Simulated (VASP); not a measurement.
OSZICAR of a VASP run on TiN (rock salt):

File OSZICAR:
```
       N       E                     dE             d eps       ncg     rms          rms(c)
DAV:   1     0.142537272957E+03    0.14254E+03   -0.89261E+03  3964   0.170E+03
DAV:   2    -0.118669368893E+02   -0.15440E+03   -0.14808E+03  4168   0.421E+02
DAV:   3    -0.241946177529E+02   -0.12328E+02   -0.12053E+02  4952   0.116E+02
DAV:   4    -0.247568151709E+02   -0.56220E+00   -0.56121E+00  5372   0.238E+01
DAV:   5    -0.247726258675E+02   -0.15811E-01   -0.15816E-01  5244   0.342E+00    0.189E+01
DAV:   6    -0.199148875034E+02    0.48577E+01   -0.31139E+01  4856   0.718E+01    0.670E+00
DAV:   7    -0.196539529905E+02    0.26093E+00   -0.32098E+00  4604   0.233E+01    0.504E+00
DAV:   8    -0.197039521214E+02   -0.49999E-01   -0.92521E-01  4288   0.141E+01    0.338E+00
DAV:   9    -0.196321589891E+02    0.71793E-01   -0.18900E-01  4260   0.684E+00    0.111E+00
DAV:  10    -0.196283905436E+02    0.37684E-02   -0.67047E-02  4344   0.390E+00    0.513E-01
DAV:  11    -0.196270424457E+02    0.13481E-02   -0.65409E-03  4552   0.117E+00    0.131E-01
DAV:  12    -0.196269491426E+02    0.93303E-04   -0.89731E-04  5332   0.477E-01    0.358E-02
DAV:  13    -0.196269452955E+02    0.38472E-05   -0.11656E-04  4968   0.159E-01    0.116E-02
DAV:  14    -0.196269448262E+02    0.46922E-06   -0.50048E-06  4576   0.291E-02    0.225E-03
DAV:  15    -0.196269446595E+02    0.16677E-06   -0.66338E-07  4980   0.107E-02    0.128E-03
DAV:  16    -0.196269446736E+02   -0.14136E-07   -0.51053E-08  2140   0.275E-03
   1 F= -.20323790E+02 E0= -.20323790E+02  d E =0.000000E+00
```

**Question.** Which electronic solver shows in the log?

**Answer.** It is blocked Davidson (ALGO = Normal, or the opening steps of other solvers). The INCAR had ALGO = Normal.

**Question.** Can the final energy be trusted as converged?

**Answer.** Self-consistency was reached. It stopped with EDIFF = 1E-7, NELM = 100 (PBE GGA with D3 dispersion (zero damping), plane waves, VASP's PBE PAW potentials (set 64)).

The compound is TiN in the rock salt structure. It was relaxed first. The electron count is odd and the run is not spin-polarised, which forces a metal.
